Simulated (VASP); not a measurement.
# KCdF3: GW quasiparticle gap

How does the gap of KCdF3 change from the starting functional to GW? The cell has space group Pm-3m, a computed entry that need not be the common form of this compound. The start is a computed cell from the Materials Project.

Main program and level: VASP 6.6.1; LDA; plane waves and PAW (Cd, K_sv, F), in the first sound run; inputs show where later runs differ.

### 1. Set-up

It takes space group Pm-3m (No. 221, cubic). Conventional cell: a = 4.382 Å, b = 4.382 Å, c = 4.382 Å, α = 90.00°, β = 90.00°, γ = 90.00°. Cd has 6 F at 2.19 Å nearest. Nearest to K lie 12 F at 3.10 Å. Nearest to F lie 2 Cd at 2.19 Å and 4 K at 3.10 Å. Farther neighbours and most contacts between anions are not listed.

### 2. Relaxation

The atoms are relaxed first inside the given cell, which is kept (ISIF = 2), since band edges depend on the positions.

Contents of INCAR:

```
SYSTEM = KCdF3
PREC = Accurate
ENCUT = 520
EDIFF = 1E-06
NELM = 100
ISMEAR = 0
SIGMA = 0.05
LREAL = .FALSE.
ALGO = Normal
GGA = CA
NBANDS = 27
LWAVE = .FALSE.
LCHARG = .FALSE.
KPAR = 8
IBRION = 2
NSW = 60
ISIF = 2
EDIFFG = -0.01
```

Contents of POSCAR:

```
KCdF3
1.0
    4.3820890200      0.0000000000      0.0000000000
    0.0000000000      4.3820890200      0.0000000000
    0.0000000000      0.0000000000      4.3820890200
Cd K F
1 1 3
Direct
    0.5000000000      0.5000000000      0.5000000000
    0.0000000000      0.0000000000      0.0000000000
    0.0000000000      0.5000000000      0.5000000000
    0.5000000000      0.0000000000      0.5000000000
    0.5000000000      0.5000000000      0.0000000000
```

Contents of KPOINTS:

```
Automatic mesh
0
Gamma
5 5 5
0 0 0
```

PAW data sets: Cd, K_sv and F (PBE family, release 64).

Launch:

```bash
> mpirun -np 8 vasp_std
```

Output:

```text
[banner, memory and clock lines left out]
running    8 mpi-ranks, on    1 nodes
 distrk:  each k-point on    1 cores,    8 groups
 distr:  one band on    1 cores,    1 groups

 POSCAR found type information on POSCAR CdK F
 POSCAR found :  3 types and       5 ions
|                                                                             |
|           W    W    AA    RRRRR   N    N  II  N    N   GGGG   !!!           |
|           W    W   A  A   R    R  NN   N  II  NN   N  G    G  !!!           |
|           W    W  A    A  R    R  N N  N  II  N N  N  G       !!!           |
|           W WW W  AAAAAA  RRRRR   N  N N  II  N  N N  G  GGG   !            |
|           WW  WW  A    A  R   R   N   NN  II  N   NN  G    G                |
|           W    W  A    A  R    R  N    N  II  N    N   GGGG   !!!           |
|                                                                             |
|     For optimal performance we recommend to set                             |
|       NCORE = 2 up to number-of-cores-per-socket                            |
|     NCORE specifies how many cores store one orbital (NPAR=cpu/NCORE).      |
|     This setting can greatly improve the performance of VASP for DFT.       |
|     The default, NCORE=1 might be grossly inefficient on modern             |
|     multi-core architectures or massively parallel machines. Do your        |
|     Unfortunately you need to use the default for GW and RPA                |
|     calculations (for HF NCORE is supported but not extensively tested      |
|     yet).                                                                   |
|                                                                             |

|                                                                             |
|               ----> ADVICE to this user running VASP <----                  |
|                                                                             |
|     You enforced a specific xc type in the INCAR file but a different       |
|     [... a line on the potential file left out ...]
|     I HOPE YOU KNOW WHAT YOU ARE DOING!                                     |
|                                                                             |

 LDA part: xc-table for (Slater(with rela. corr.)+CA(PZ))
 , standard interpolation
 POSCAR, INCAR and KPOINTS ok, starting setup
 FFT: planning ... GRIDC
 FFT: planning ... GRID_SOFT
 FFT: planning ... GRID
 WAVECAR not read
 entering main loop
       N       E                     dE             d eps       ncg     rms          rms(c)
DAV:   1     0.345175744909E+03    0.34518E+03   -0.22934E+04   540   0.153E+03
DAV:   2    -0.397324532762E+01   -0.34915E+03   -0.33956E+03   650   0.401E+02
DAV:   3    -0.234967673139E+02   -0.19524E+02   -0.19463E+02   645   0.976E+01
DAV:   4    -0.240624941240E+02   -0.56573E+00   -0.56480E+00   920   0.122E+01
DAV:   5    -0.240646839535E+02   -0.21898E-02   -0.21896E-02   647   0.794E-01    0.119E+01
DAV:   6    -0.219149424332E+02    0.21497E+01   -0.78519E+00   732   0.337E+01    0.916E+00
DAV:   7    -0.218894915999E+02    0.25451E-01   -0.85014E-01   582   0.694E+00    0.592E+00
DAV:   8    -0.218481352153E+02    0.41356E-01   -0.32942E-01   576   0.426E+00    0.118E+00
DAV:   9    -0.218275359769E+02    0.20599E-01   -0.86681E-02   672   0.235E+00    0.173E-01
DAV:  10    -0.218279129006E+02   -0.37692E-03   -0.50095E-03   616   0.638E-01    0.106E-01
DAV:  11    -0.218279814074E+02   -0.68507E-04   -0.21479E-04   784   0.140E-01    0.901E-02
DAV:  12    -0.218279469498E+02    0.34458E-04   -0.17731E-04   599   0.108E-01    0.161E-02
DAV:  13    -0.218279474710E+02   -0.52119E-06   -0.11906E-05   647   0.268E-02    0.807E-03
DAV:  14    -0.218279473909E+02    0.80117E-07   -0.41317E-07   359   0.629E-03
   1 F= -.21827947E+02 E0= -.21827947E+02  d E =-.218279E+02
 curvature:   0.00 expect dE= 0.000E+00 dE for cont linesearch  0.000E+00
 trial: gam= 0.00000 g(F)=  0.000E+00 g(S)=  0.000E+00 ort = 0.000E+00 (trialstep = 0.100E+01)
 search vector abs. value=  0.100E-09
 reached required accuracy - stopping structural energy minimisation
```

The job ended after 11 s (8 MPI ranks of Intel Xeon Platinum 8259CL at 2.50GHz (Skylake/Cascade Lake), shared host; peak memory 1.5 GiB).

Lines that name or quote the potential files are left out of all logs, and their timing lines are given in words.

Parts of OUTCAR (step 2):

```text
ion  position               nearest neighbor table
   1  0.500  0.500  0.500-   3 2.19   4 2.19   5 2.19   5 2.19   4 2.19   3 2.19   2 3.80   2 3.80
                             2 3.80   2 3.80   2 3.80   2 3.80   2 3.80   2 3.80
   2  0.000  0.000  0.000-   1 3.80   1 3.80   1 3.80   1 3.80   1 3.80   1 3.80   1 3.80   1 3.80

  LATTYP: Found a simple cubic cell.
 ALAT       =     4.3820890200

 Subroutine GETGRP returns: Found 48 space group operations
 (whereof 48 operations were pure point group operations)

The static configuration has the point symmetry O_h .

 Found     10 irreducible k-points:

   k-points           NKPTS =     10   k-points in BZ     NKDIM =     10   number of bands    NBANDS=     27

   dimension x,y,z NGX =    36 NGY =   36 NGZ =   36
   dimension x,y,z NGXF=    72 NGYF=   72 NGZF=   72

   ENCUT  =  520.0 eV  38.22 Ry    6.18 a.u.   8.15  8.15  8.15*2*pi/ulx,y,z

   NELECT =      42.0000    total number of electrons

 k-points in reciprocal lattice and weights: Automatic mesh
   0.00000000  0.00000000  0.00000000       0.008
   0.20000000  0.00000000  0.00000000       0.048
   0.40000000  0.00000000  0.00000000       0.048
   0.20000000  0.20000000  0.00000000       0.096
   0.40000000  0.20000000  0.00000000       0.192
   0.40000000  0.40000000  0.00000000       0.096
   0.20000000  0.20000000  0.20000000       0.064
   0.40000000  0.20000000  0.20000000       0.192
   0.40000000  0.40000000  0.20000000       0.192
   0.40000000  0.40000000  0.40000000       0.064

 average (electrostatic) potential at core
       1 -39.8069       2 -36.2922       3 -78.5168       4 -78.5168       5 -78.5168

 E-fermi :  -1.7926

 k-point     1 :       0.0000    0.0000    0.0000
  band No.  band energies     occupation
    ...
     17      -3.7232      2.00000
     18      -3.7232      2.00000
     19      -3.6588      2.00000
     20      -3.6588      2.00000
     21      -3.6588      2.00000
     22       0.9309      0.00000
     23       6.1211      0.00000
     24       6.1211      0.00000
     25       6.4470      0.00000
     26       8.3218      0.00000
    ...

 k-point     2 :       0.2000    0.0000    0.0000
  band No.  band energies     occupation
    ...
     17      -3.7359      2.00000
     18      -3.7129      2.00000
     19      -3.7129      2.00000
     20      -3.6219      2.00000
     21      -3.6219      2.00000
     22       1.5948      0.00000
     23       6.0274      0.00000
     24       6.3644      0.00000
     25       6.8236      0.00000
     26       8.1622      0.00000
    ...

 k-point     3 :       0.4000    0.0000    0.0000
  band No.  band energies     occupation
    ...
     17      -3.7292      2.00000
     18      -3.7292      2.00000
     19      -3.6622      2.00000
     20      -3.5243      2.00000
     21      -3.5243      2.00000
     22       3.0650      0.00000
     23       5.1449      0.00000
     24       6.7899      0.00000
     25       7.9669      0.00000
     26       7.9669      0.00000
    ...

  Total       -1.5079606     -1.5079606     -1.5079606      0.0000000     -0.0000000     -0.0000000
  in kB      -28.7115727    -28.7115727    -28.7115727      0.0000000     -0.0000000     -0.0000000
  external PRESSURE =     -28.7115727 kB  Pullay stress =       0.0000000 kB

  energy-cutoff  :      520.00
  volume of cell :       84.15
      direct lattice vectors                 reciprocal lattice vectors
     4.382089020  0.000000000  0.000000000     0.228201663  0.000000000  0.000000000
     0.000000000  4.382089020  0.000000000     0.000000000  0.228201663  0.000000000
     0.000000000  0.000000000  4.382089020     0.000000000  0.000000000  0.228201663

 POSITION                                       TOTAL-FORCE (eV/Angst)
 -----------------------------------------------------------------------------------
      2.19104      2.19104      2.19104         0.000000      0.000000      0.000000
      0.00000      0.00000      0.00000         0.000000      0.000000      0.000000
      0.00000      2.19104      2.19104         0.000000      0.000000      0.000000
      2.19104      0.00000      2.19104         0.000000      0.000000      0.000000
      2.19104      2.19104      0.00000         0.000000      0.000000      0.000000
 -----------------------------------------------------------------------------------
    total drift:                                0.000000      0.000000      0.000000

  FREE ENERGIE OF THE ION-ELECTRON SYSTEM (eV)
  ---------------------------------------------------
  free  energy   TOTEN  =       -21.8279473909 eV

  energy  without entropy=      -21.8279473909  energy(sigma->0) =      -21.82794739

 reached required accuracy - stopping structural energy minimisation

[... 3 further parts left out ...]
```

The PAW data sets were made with PBE, though LDA sets exist; this is a small mismatch. The run keeps the 48 symmetry operations of its start, so it cannot find a distortion of lower symmetry.

The forces vanish from the start, and no atom moves.

This step gave:

```
free energy (TOTEN) : -21.83 eV
Fermi energy        : -1.793 eV
pressure            : -2.871 GPa
```

The forces stay under 1e-4 eV/Å.

### 3. Ground state

This step: LDA; plane waves and PAW (Cd_GW, K_sv_GW, F_GW) (VASP 6.6.1).

The orbitals come from a self-consistent LDA run with a tight EDIFF and a narrow smearing. KPOINTS_OPT adds the bands along a path, which shows whether the mesh holds the band edges.

Contents of INCAR:

```
SYSTEM = KCdF3
PREC = Accurate
ENCUT = 520
EDIFF = 1E-08
NELM = 100
ISMEAR = 0
SIGMA = 0.01
LREAL = .FALSE.
ALGO = Normal
GGA = CA
NBANDS = 27
LORBIT = 11
LWAVE = .TRUE.
LCHARG = .FALSE.
KPAR = 8
```

POSCAR is that of step 2.

Contents of KPOINTS:

```
Automatic mesh
0
Gamma
4 4 4
0 0 0
```

Contents of KPOINTS_OPT:

```
Line mode
12
Line-mode
Reciprocal
  0.00000000   0.00000000   0.00000000 GAMMA
  0.00000000   0.50000000   0.00000000 X

  0.00000000   0.50000000   0.00000000 X
  0.50000000   0.50000000   0.00000000 M

  0.50000000   0.50000000   0.00000000 M
  0.00000000   0.00000000   0.00000000 GAMMA

  0.00000000   0.00000000   0.00000000 GAMMA
  0.50000000   0.50000000   0.50000000 R

  0.50000000   0.50000000   0.50000000 R
  0.00000000   0.50000000   0.00000000 X

  0.50000000   0.50000000   0.00000000 M
  0.50000000   0.50000000   0.50000000 R
```

Potentials, in the order of the species: Cd_GW, K_sv_GW and F_GW (LDA family, release 64).

Launch:

```bash
> mpirun -np 8 vasp_std
```

Output:

```text
[banner, memory and clock lines left out]
running    8 mpi-ranks, on    1 nodes
 distrk:  each k-point on    1 cores,    8 groups
 distr:  one band on    1 cores,    1 groups

 POSCAR found type information on POSCAR CdK F
 POSCAR found :  3 types and       5 ions
 [... a notice as in an earlier step ...]

 LDA part: xc-table for (Slater(with rela. corr.)+CA(PZ))
 , standard interpolation
 POSCAR, INCAR and KPOINTS ok, starting setup
 FFT: planning ... GRIDC
 FFT: planning ... GRID_SOFT
 FFT: planning ... GRID
 WAVECAR not read
 entering main loop
       N       E                     dE             d eps       ncg     rms          rms(c)
DAV:   1     0.590903244893E+03    0.59090E+03   -0.20229E+04   540   0.153E+03
DAV:   2     0.437372254113E+02   -0.54717E+03   -0.53543E+03   896   0.554E+02
DAV:   3    -0.244431872207E+02   -0.68180E+02   -0.67404E+02   865   0.215E+02
DAV:   4    -0.269200169886E+02   -0.24768E+01   -0.24557E+01   896   0.524E+01
DAV:   5    -0.269809456530E+02   -0.60929E-01   -0.60783E-01   853   0.698E+00    0.131E+01
DAV:   6    -0.243351750366E+02    0.26458E+01   -0.79604E+00   768   0.344E+01    0.908E+00
DAV:   7    -0.244052772285E+02   -0.70102E-01   -0.23156E+00   781   0.124E+01    0.617E+00
DAV:   8    -0.243642401923E+02    0.41037E-01   -0.70062E-01   696   0.636E+00    0.166E+00
DAV:   9    -0.243152094677E+02    0.49031E-01   -0.13457E-01   888   0.356E+00    0.407E-01
DAV:  10    -0.243163301265E+02   -0.11207E-02   -0.44269E-02   752   0.163E+00    0.336E-01
DAV:  11    -0.243155841452E+02    0.74598E-03   -0.19162E-03   888   0.466E-01    0.168E-01
DAV:  12    -0.243153357250E+02    0.24842E-03   -0.51314E-04   704   0.157E-01    0.909E-02
DAV:  13    -0.243152576323E+02    0.78093E-04   -0.37217E-04   738   0.169E-01    0.776E-03
DAV:  14    -0.243152588778E+02   -0.12455E-05   -0.20426E-05   888   0.436E-02    0.848E-03
DAV:  15    -0.243152587909E+02    0.86886E-07   -0.15145E-06   733   0.148E-02    0.390E-03
DAV:  16    -0.243152586552E+02    0.13571E-06   -0.79518E-07   760   0.638E-03    0.813E-04
DAV:  17    -0.243152586580E+02   -0.27999E-08   -0.34364E-08   637   0.219E-03
   1 F= -.24315259E+02 E0= -.24315259E+02  d E =-.693136E-54
 Start KPOINTS_OPT (optional k-point list driver)
k-point batch [1-10\72]
       N       E                     dE             ncg
DAV:   1     0.270300021192E+04   -0.13631E+04      540
DAV:   2    -0.244506264042E+04   -0.51481E+04      800
DAV:   3    -0.321980054254E+04   -0.77474E+03      892
DAV:   4    -0.325883545859E+04   -0.39035E+02      848
DAV:   5    -0.325977626625E+04   -0.94081E+00      888
DAV:   6    -0.325980483415E+04   -0.28568E-01      856
DAV:   7    -0.325980637382E+04   -0.15397E-02      912
DAV:   8    -0.325980648932E+04   -0.11549E-03      808
DAV:   9    -0.325980649883E+04   -0.95170E-05      904
DAV:  10    -0.325980649969E+04   -0.85993E-06      768
DAV:  11    -0.325980649977E+04   -0.79763E-07      760
DAV:  12    -0.325980649978E+04   -0.62710E-08      568
[...]
k-point batch [71-72\72]
       N       E                     dE             ncg
DAV:   1     0.117351483013E+05   -0.23958E+04      108
DAV:   2     0.107436392785E+05   -0.99151E+03      159
DAV:   3     0.105625325280E+05   -0.18111E+03      181
DAV:   4     0.105525711033E+05   -0.99614E+01      160
DAV:   5     0.105521609111E+05   -0.41019E+00      176
DAV:   6     0.105521502700E+05   -0.10641E-01      168
DAV:   7     0.105521496416E+05   -0.62834E-03      176
DAV:   8     0.105521495920E+05   -0.49592E-04      160
DAV:   9     0.105521495877E+05   -0.43538E-05      176
DAV:  10     0.105521495873E+05   -0.42968E-06      144
DAV:  11     0.105521495872E+05   -0.42814E-07      160
DAV:  12     0.105521495872E+05   -0.36325E-08      112
 writing wavefunctions
```

Run time: 56 s. Hardware: 8 MPI ranks; peak memory 1.8 GiB.

Parts of OUTCAR (step 3):

```text
The static configuration has the point symmetry O_h .

 Found     10 irreducible k-points:

   NELECT =      42.0000    total number of electrons

 E-fermi :   0.3139

 k-point     1 :       0.0000    0.0000    0.0000
  band No.  band energies     occupation
    ...
     17      -1.6664      2.00000
     18      -1.6664      2.00000
     19      -1.6074      2.00000
     20      -1.6074      2.00000
     21      -1.6074      2.00000
     22       3.0132      0.00000
     23       8.1955      0.00000
     24       8.1955      0.00000
     25       8.5319      0.00000
     26      10.3601      0.00000
    ...

 k-point     2 :       0.2500    0.0000    0.0000
  band No.  band energies     occupation
    ...
     17      -1.6881      2.00000
     18      -1.6612      2.00000
     19      -1.6612      2.00000
     20      -1.5391      2.00000
     21      -1.5391      2.00000
     22       4.0059      0.00000
     23       7.9509      0.00000
     24       8.5487      0.00000
     25       9.1666      0.00000
     26      10.1434      0.00000
    ...

  Total       -2.9860011     -2.9860011     -2.9860011      0.0000000      0.0000000     -0.0000000
  in kB      -56.8534686    -56.8534686    -56.8534686      0.0000000      0.0000000     -0.0000000
  external PRESSURE =     -56.8534686 kB  Pullay stress =       0.0000000 kB

  FREE ENERGIE OF THE ION-ELECTRON SYSTEM (eV)
  ---------------------------------------------------
  free  energy   TOTEN  =       -24.3152586580 eV

  energy  without entropy=      -24.3152586580  energy(sigma->0) =      -24.31525866

 total charge
# of ion       s       p       d       f       tot
--------------------------------------------------
    1        0.322   0.340   9.870   0.065  10.597
    2        2.044   5.849   0.033   0.000   7.926
    3        1.675   4.110   0.000   0.000   5.785
    4        1.675   4.110   0.000   0.000   5.785
    5        1.675   4.110   0.000   0.000   5.785
--------------------------------------------------
tot          7.391  18.519   9.903   0.065  35.878

[... 7 parts as in an earlier step ...]

[... 7 further parts left out ...]
```

Numbers from this step:

| Quantity | Value |
| --- | --- |
| free energy (TOTEN) | -24.32 eV |
| Fermi energy | 0.3139 eV |
| pressure | -5.685 GPa |
| least gap on mesh and path | 2.807 eV |
| least direct gap on mesh and path | 4.620 eV |

The highest empty bands on the path are converged less tightly, to about 0.1 eV. Electronic bands along the path, in eV, zero at the valence-band top; v1 is the highest filled band, c1 the lowest empty one:

```
          point     v4     v3     v2     v1    c1    c2    c3    c4
              Γ  -1.87  -1.81  -1.81  -1.81  2.81  7.99  7.99  8.33
0.55 of the way  -1.87  -1.87  -1.73  -1.73  3.96  7.66  8.40  9.10
              X  -1.89  -1.76  -1.65  -1.65  5.39  6.64  8.73  9.77
0.45 of the way  -1.81  -1.67  -1.59  -0.81  5.80  7.08  9.01  9.29
              M  -1.70  -1.70  -1.45   0.00  6.76  8.35  8.35  8.60
0.45 of the way  -1.77  -1.75  -1.70  -0.98  4.81  8.07  8.49  9.16
              Γ  -1.87  -1.81  -1.81  -1.81  2.81  7.99  7.99  8.33
0.45 of the way  -1.88  -1.69  -1.29  -1.29  4.82  8.56  8.56  8.65
              R  -1.44  -1.44   0.00   0.00  7.46  7.46  7.46  8.66
0.55 of the way  -1.65  -1.57  -1.35  -0.65  6.12  7.35  8.79  9.37
              X  -1.89  -1.76  -1.65  -1.65  5.39  6.64  8.73  9.77
      jump to M  -1.70  -1.70  -1.45   0.00  6.76  8.35  8.35  8.60
0.45 of the way  -1.63  -1.45  -1.17   0.00  6.96  7.93  7.93  9.03
              R  -1.44  -1.44   0.00   0.00  7.46  7.46  7.46  8.66
```

Of the projections kept (Cd, K, F), the largest for each band there; the rest of the weight can lie on other orbitals:

```
point      v4       v3      v2      v1       c1       c2       c3       c4
    Γ  F 0.99   F 0.97  F 0.97  F 0.97  Cd 0.57   K 0.96   K 0.96   K 0.61
    X  F 0.98  Cd 0.55  F 0.88  F 0.88  Cd 0.58   K 0.67   K 0.87   K 0.71
    M  F 0.87   F 0.87  F 1.00  F 0.64  Cd 0.44  Cd 0.45  Cd 0.45   K 0.79
    Γ  F 0.99   F 0.97  F 0.97  F 0.97  Cd 0.57   K 0.96   K 0.96   K 0.61
    R  F 1.00   F 1.00  F 0.64  F 0.64   K 0.56   K 0.56   K 0.56  Cd 0.53
    X  F 0.98  Cd 0.55  F 0.88  F 0.88  Cd 0.58   K 0.67   K 0.87   K 0.71
```

The cell has a gap of 2.81 eV on mesh and path and a pressure of -5.7 GPa, which holds the misfit of the given cell and coordinates with this functional, and any error of cutoff, mesh and data sets. Spin-orbit coupling is left out, which can shift or reorder these edges.

(Continued in part 2 of 3.)

[Lines on the potential files, build, host, timing and source positions are cut from VASP's logs without a mark.]

[Logs are printed without paths, hosts, clocks, repeated set-up lines and the standing remarks that a program may print on its own settings, such as how far it seeks lower states.]

[Hosts, paths, dates, database ids (printed as entryN), source tags and the programs' standing remarks are cut or masked in the printed files.]

[Pressures printed for these runs are not shown converged in the cutoff: they can be off by several GPa and have the wrong sign.]

[In band tables of VASP the shares of atoms and orbitals are scaled to a sum of 1 inside the atoms' spheres.]
